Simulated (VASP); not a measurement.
BaMg2Sb2, 5 atoms in the cell. The typed cell holds 5 atoms: a = 4.700 Å, b = 4.700 Å, c = 7.732 Å, α = 90.00°, β = 90.00°, γ = 120.00°. The cell was built by a generator and needn't be a form met in nature.

| Property | Result |
| --- | --- |
| Program | VASP 6.6.1 |
| Task | single point |
| Functional | PBEsol |
| Potentials or basis | VASP PAW PBE potentials, release 64 (Mg, Sb, Ba_sv) |
| Cutoff | 520 eV |
| k mesh | 4 × 4 × 2 |
| Occupations | fermi-dirac, width 0.1 eV |
| Spin | no spin polarisation |
| Dipole correction | no |
| Further INCAR settings | ALGO = Fast; EDIFF = 1e-07; NBANDS = 20 |

Potentials or basis: VASP PAW PBE potentials, release 64 (Mg, Sb, Ba_sv).

Launch:

```bash
$ cat potpaw_PBE.64/Mg/POTCAR potpaw_PBE.64/Sb/POTCAR potpaw_PBE.64/Ba_sv/POTCAR > POTCAR
$ mpirun -np 1 vasp_std > vasp.out
```

Hardware: 1 thread of AMD EPYC 9R45 96-Core Processor (Zen 5) (shared host).

Estimate the wall time of this run.

Wall time 58 s on 1 thread of AMD EPYC 9R45 96-Core Processor (Zen 5), on a shared host, peak memory 0.27 GiB. Counts: scf iterations 17, k points 20.
